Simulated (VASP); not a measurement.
Calculation: HSE06 screened hybrid, VASP's PBE PAW potentials (set 64) (plane waves; VASP).

VASP ran on this input.

File KPOINTS:
```
kpoints
0
Gamma
  1 1 1
```

**INCAR**
```
! general
SYSTEM  =Al35N35Si
PREC    =Normal
ENCUT   =400
LREAL   =Auto
LASPH   =.TRUE.
ISYM    =0
NELECT  =283.0

! electronic loop
EDIFF   =1E-5
NELM    =50
NELMIN  =4
ALGO    =Normal

! smearing
ISMEAR  =0
SIGMA   =0.05

! functional
GGA     =PE
LHFCALC =.TRUE.
AEXX    =0.25
HFSCREEN=0.2
PRECFOCK=Fast

! spin
ISPIN   =2
MAGMOM  =71*0.0423
NUPDOWN =3

! ions
ISIF    =0

! output
LWAVE   =.FALSE.
LCHARG  =.FALSE.
LORBIT  =10
```

### POSCAR
```
Al35N35Si
1
    4.6932676572    -8.1289780179     0.0000000000
    4.6932676572     8.1289780179     0.0000000000
    0.0000000000     0.0000000000    10.0192026156
Al N Si
35 35 1
Direct
  0.2216328854   0.1125663059   0.2492104196
  0.1108075240   0.2209109031   0.9938491454
  0.2234806236   0.1100608801   0.7506418791
  0.0994076785   0.2198129917   0.5036602544
  0.2206532906   0.4415315924   0.2346071645
  0.1112687747   0.5559418688   0.9947933350
  0.2216913825   0.4445264960   0.7437466883
  0.0988644208   0.5469849378   0.5066401662
  0.2216566648   0.7746906366   0.2494686533
  0.1119417649   0.8891930105   0.0018949226
  0.2235326320   0.7806760116   0.7518114969
  0.1118768606   0.8891859836   0.4997317152
  0.5550711230   0.1106940236   0.2505726428
  0.4446004312   0.2219406450   0.0007674901
  0.5556613552   0.1110734983   0.7506227761
  0.4416779068   0.2220942282   0.5011828898
  0.5543322760   0.4458711912   0.2479109073
  0.4455498009   0.5559438155   0.9954623547
  0.5596875280   0.4428591198   0.7513943461
  0.5543219643   0.7746676365   0.2476514687
  0.4446807406   0.8891104379   0.0011367456
  0.5596686640   0.7833649256   0.7513603481
  0.4415963734   0.8860165831   0.5013518255
  0.8879123491   0.1105533633   0.2473409823
  0.7770017906   0.2216673856   0.0004669157
  0.8875771685   0.1110581601   0.7512338358
  0.7755069061   0.2211364142   0.5000494026
  0.8884000657   0.4434679160   0.2479035550
  0.7780237607   0.5558481740   0.0010335979
  0.8871753183   0.4431634612   0.7524956129
  0.7812634047   0.5593283291   0.5017407897
  0.8895445888   0.7778736446   0.2494830419
  0.7779598401   0.8885471374   0.0004876395
  0.8907738043   0.7787156823   0.7517034429
  0.7813437124   0.8885227888   0.5014064861
  0.2203452899   0.1172697040   0.4416409177
  0.1083027964   0.2179760696   0.1845233528
  0.2234929126   0.1101583672   0.9409377339
  0.1109105642   0.2202913725   0.6937244456
  0.1096182116   0.5551038598   0.1863203749
  0.2240295793   0.4449972791   0.9362398903
  0.1101547838   0.5580729334   0.6962153780
  0.2201519889   0.7689587426   0.4419042143
  0.1124940281   0.8889844401   0.1937136967
  0.2235132520   0.7796546606   0.9420163539
  0.1120965514   0.8894552792   0.6903449992
  0.5516306180   0.1090660860   0.4421149048
  0.4448944335   0.2234593935   0.1934461067
  0.5551293803   0.1107640141   0.9420009571
  0.4451671542   0.2229126424   0.6909837759
  0.5543140545   0.4523191590   0.4454745935
  0.4456049609   0.5558168622   0.1855574844
  0.5561912475   0.4439253579   0.9404169007
  0.4530813559   0.5598210223   0.6861473237
  0.5541709316   0.7685032498   0.4450871566
  0.4449265646   0.8877829212   0.1936533988
  0.5560138893   0.7785638969   0.9403480979
  0.4450099655   0.8887888333   0.6912355194
  0.8818043808   0.1059216521   0.4387425263
  0.7765820098   0.2213782840   0.1913568069
  0.8871546025   0.1102132932   0.9408785469
  0.7773999255   0.2222037721   0.6912028821
  0.8821342591   0.4427429243   0.4392428201
  0.7766746380   0.5552846319   0.1924259233
  0.8873719106   0.4434777131   0.9420701226
  0.7796863328   0.5566978564   0.6916484987
  0.8906436687   0.7785740452   0.4411397725
  0.7763856167   0.8871899759   0.1919727654
  0.8898519523   0.7781030991   0.9427378062
  0.7796238841   0.8895770904   0.6913008101
  0.4589929298   0.5630113358   0.5068822048
```

POTCAR, in this order: Al N Si (PBE.64 set). Program: vasp_gam. Read from the step before: WAVECAR.

Output

**OUTCAR**
```
 ion  position               nearest neighbor table
   1  0.222  0.113  0.249-  37 1.89  48 1.90  44 1.90  36 1.93  10 3.07  14 3.08  16 3.09   5 3.10
                            12 3.10   2 3.12  24 3.12  17 3.13  32 3.13  13 3.14   4 3.16   9 3.17
   2  0.111  0.221  0.994-  38 1.89  61 1.89  37 1.91  41 1.91   5 3.01  26 3.03   3 3.04   7 3.10
                             1 3.12  24 3.12  10 3.12  33 3.12  14 3.13  25 3.14   6 3.14  18 3.14
   3  0.223  0.110  0.751-  46 1.89  50 1.90  39 1.90  38 1.91   2 3.04  16 3.06  14 3.08  12 3.09
                            10 3.09  11 3.09  15 3.11  34 3.12   4 3.12  19 3.14   7 3.15  26 3.16
   4  0.099  0.220  0.504-  59 1.89  39 1.91  36 1.92  26 3.02   7 3.02  27 3.05  35 3.05   8 3.07
                            24 3.09   3 3.12   1 3.16  12 3.16  16 3.20   5 3.24
   5  0.221  0.442  0.235-  37 1.89  40 1.89  52 1.89   2 3.01   6 3.01  18 3.01   1 3.10  17 3.11
                            24 3.12   9 3.13  28 3.13  20 3.13   4 3.24   8 3.29
   6  0.111  0.556  0.995-  45 1.89  65 1.90  41 1.91  40 1.92   5 3.01  30 3.04  11 3.04   7 3.09
                             9 3.11  28 3.12  10 3.13  29 3.13  21 3.13  18 3.14  25 3.14   2 3.14
   7  0.222  0.445  0.744-  39 1.89  42 1.89  41 1.93  54 1.97   8 3.00   4 3.02  71 3.06   6 3.09
                             2 3.10  18 3.11  26 3.13  30 3.13  11 3.15   3 3.15  22 3.18  19 3.18
   8  0.099  0.547  0.507-  63 1.89  42 1.90  43 1.92   7 3.00  30 3.00  31 3.04  27 3.05   4 3.07
                            28 3.11  11 3.11  12 3.15   9 3.17  23 3.20   5 3.29
   9  0.222  0.775  0.249-  40 1.89  56 1.90  44 1.90  43 1.93  10 3.08  21 3.08  23 3.09  12 3.10
                             6 3.11  28 3.12  20 3.12   5 3.13  32 3.13  13 3.14   1 3.17   8 3.17
  10  0.112  0.889  0.002-  45 1.89  38 1.90  69 1.90  44 1.92  32 3.07   1 3.07   9 3.08  11 3.08
                            34 3.08   3 3.09   2 3.12  14 3.12  21 3.12   6 3.13  29 3.13  33 3.13
  11  0.224  0.781  0.752-  46 1.89  42 1.89  58 1.90  45 1.91   6 3.04  23 3.07  21 3.08  10 3.08
                             3 3.09  12 3.10   8 3.11  15 3.11  34 3.11  22 3.14   7 3.15  30 3.16
  12  0.112  0.889  0.500-  67 1.89  46 1.91  36 1.94  43 1.95   3 3.09  32 3.09  11 3.10   1 3.10
                            34 3.10  35 3.10  31 3.10   9 3.10  23 3.11  16 3.11   8 3.15   4 3.16
...
```

OSZICAR:
```
       N       E                     dE             d eps       ncg     rms          rms(c)
DAV:   1    -0.616513664121E+03   -0.61651E+03   -0.17510E+01   864   0.849E+00    0.491E+01
DAV:   2    -0.616634609187E+03   -0.12095E+00   -0.36609E-01   816   0.143E+00    0.336E+01
DAV:   3    -0.616616211443E+03    0.18398E-01   -0.12384E-02   832   0.288E-01    0.207E+01
DAV:   4    -0.616608693256E+03    0.75182E-02   -0.50202E-03   816   0.162E-01    0.123E+01
DAV:   5    -0.616606470752E+03    0.22225E-02   -0.10786E-03   808   0.779E-02    0.721E+00
DAV:   6    -0.616605684577E+03    0.78617E-03   -0.24626E-04   808   0.420E-02    0.418E+00
DAV:   7    -0.616605434068E+03    0.25051E-03   -0.94960E-05   796   0.263E-02    0.242E+00
DAV:   8    -0.616605355569E+03    0.78499E-04   -0.27343E-05   596   0.154E-02    0.141E+00
DAV:   9    -0.616605333073E+03    0.22496E-04   -0.15893E-05   500   0.122E-02    0.812E-01
DAV:  10    -0.616605328647E+03    0.44261E-05   -0.71560E-06   416   0.753E-03
   1 F= -.61660533E+03 E0= -.61660533E+03  d E =-.374460E-11  mag=     3.0000
```

### OUTCAR
```
------------------------ aborting loop because EDIFF is reached ----------------------------------------
  volume of cell :      764.49
      direct lattice vectors                 reciprocal lattice vectors
     4.693267657 -8.128978018  0.000000000     0.106535582 -0.061508347  0.000000000
     4.693267657  8.128978018  0.000000000     0.106535582  0.061508347  0.000000000
     0.000000000  0.000000000 10.019202616     0.000000000  0.000000000  0.099808342
  FREE ENERGIE OF THE ION-ELECTRON SYSTEM (eV)
  ---------------------------------------------------
  free  energy   TOTEN  =      -616.6053286470 eV

  energy  without entropy=     -616.6053286470  energy(sigma->0) =     -616.60532865

  exchange ACFDT corr.  =         0.00000000  see jH, gK, PRB 81, 115126

 total charge

# of ion       s       p       d       tot
------------------------------------------
    1        0.409   0.442   0.000   0.851
    2        0.410   0.446   0.000   0.857
    3        0.411   0.449   0.000   0.860
    4        0.422   0.400   0.000   0.821
    5        0.437   0.430   0.000   0.868
    6        0.410   0.444   0.000   0.853
    7        0.402   0.432   0.000   0.833
    8        0.425   0.404   0.000   0.829
    9        0.408   0.442   0.000   0.850
   10        0.410   0.445   0.000   0.855
   11        0.412   0.449   0.000   0.861
   12        0.407   0.429   0.000   0.836
   13        0.410   0.444   0.000   0.854
   14        0.409   0.443   0.000   0.852
   15        0.410   0.444   0.000   0.854
   16        0.406   0.434   0.000   0.840
   17        0.408   0.439   0.000   0.847
   18        0.413   0.452   0.000   0.864
   19        0.412   0.448   0.000   0.861
   20        0.408   0.439   0.000   0.848
   21        0.409   0.443   0.000   0.852
   22        0.412   0.448   0.000   0.861
   23        0.406   0.434   0.000   0.839
   24        0.408   0.444   0.000   0.852
   25        0.410   0.447   0.000   0.858
   26        0.411   0.449   0.000   0.860
   27        0.407   0.440   0.000   0.847
   28        0.408   0.443   0.000   0.851
   29        0.410   0.445   0.000   0.854
   30        0.411   0.450   0.000   0.861
   31        0.413   0.449   0.000   0.862
   32        0.409   0.445   0.000   0.855
   33        0.410   0.444   0.000   0.854
   34        0.409   0.443   0.000   0.852
   35        0.413   0.449   0.000   0.862
   36        1.231   2.557   0.000   3.788
   37        1.235   2.588   0.000   3.823
   38        1.229   2.598   0.000   3.826
   39        1.236   2.582   0.000   3.818
   40        1.234   2.584   0.000   3.818
   41        1.227   2.584   0.000   3.811
   42        1.237   2.586   0.000   3.823
   43        1.230   2.557   0.000   3.788
   44        1.227   2.590   0.000   3.818
   45        1.229   2.598   0.000   3.827
   46        1.228   2.596   0.000   3.824
   47        1.227   2.583   0.000   3.810
   48        1.227   2.590   0.000   3.818
   49        1.228   2.594   0.000   3.822
   50        1.228   2.598   0.000   3.826
   51        1.233   2.575   0.000   3.808
   52        1.235   2.595   0.000   3.830
   53        1.228   2.597   0.000   3.825
   54        1.238   2.574   0.000   3.812
   55        1.233   2.576   0.000   3.809
   56        1.227   2.591   0.000   3.818
   57        1.228   2.597   0.000   3.825
   58        1.228   2.597   0.000   3.825
   59        1.233   2.591   0.000   3.824
   60        1.228   2.598   0.000   3.826
   61        1.228   2.598   0.000   3.826
   62        1.228   2.592   0.000   3.820
   63        1.233   2.591   0.000   3.824
   64        1.228   2.594   0.000   3.822
   65        1.228   2.599   0.000   3.827
   66        1.228   2.599   0.000   3.827
   67        1.229   2.602   0.000   3.831
   68        1.228   2.595   0.000   3.822
   69        1.228   2.592   0.000   3.820
   70        1.228   2.598   0.000   3.827
   71        0.720   0.899   0.000   1.619
--------------------------------------------------
tot         58.159 106.963   0.000 165.122

 magnetization (x)

# of ion       s       p       d       tot
------------------------------------------
    1       -0.000  -0.000   0.000  -0.001
    2        0.002   0.004   0.000   0.006
    3        0.002   0.003   0.000   0.005
    4        0.025   0.051   0.000   0.076
    5        0.044   0.069   0.000   0.113
    6        0.002   0.003   0.000   0.005
    7       -0.001  -0.000   0.000  -0.001
    8        0.028   0.053   0.000   0.081
    9       -0.000  -0.000   0.000  -0.000
   10        0.000   0.000   0.000   0.001
   11        0.002   0.003   0.000   0.004
   12        0.004   0.002   0.000   0.006
   13        0.000   0.000   0.000   0.001
   14        0.000   0.000   0.000   0.000
...
```
(Selected blocks of OUTCAR.)

The cell is charged, with a uniform compensating background. The supercell is sampled at Γ alone, which is coarse: total energies, pressure and levels can be off, energies of defects by several tenths of an eV.

The cell is a supercell with a defect, built from AlN (wurtzite): Si_Al-vac_N (Si on an Al site beside a N vacancy), charge +1. NUPDOWN holds it in a high-spin state with three unpaired electrons. The lowest empty spin-down level (7.18 eV) lies below the highest filled spin-up level (8.83 eV), so this is probably an excited state, with the doublet lower in energy. The cell's shape comes from a PBE relaxation.
